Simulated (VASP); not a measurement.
Input:

```yaml
crystal:
  lattice:
    - [0.00000, 2.42923, 2.42923]
    - [2.42923, 0.00000, 2.42923]
    - [2.42923, 2.42923, 0.00000]
  atoms:
    - { symbol: Be, position: [0.00000, 0.00000, 0.00000] }
    - { symbol: S, position: [0.25000, 0.25000, 0.25000] }
```

Level of theory: SCAN meta-GGA, VASP's PBE PAW potentials (set 64) (plane waves; VASP). Numerical set-up: 520 eV cut-off, 10×10×10 Γ-centred mesh, tetrahedra with Blöchl corrections, potentials Be S.

Question: The job: BeS (zinc blende), 2 atoms, SCAN, static run, 520 eV, 10×10×10 Γ-centred mesh, followed by bands along a high-symmetry path (six segments of 10 k-points each). Roughly how much core time does it take on a busy server core?

Answer: About 90 core-seconds (one run on a shared machine, a rough figure). It had 47 irreducible k-points, 8 bands, up to 785 plane waves and 23 electronic steps.

The compound is BeS in the zinc blende structure. It was relaxed first.
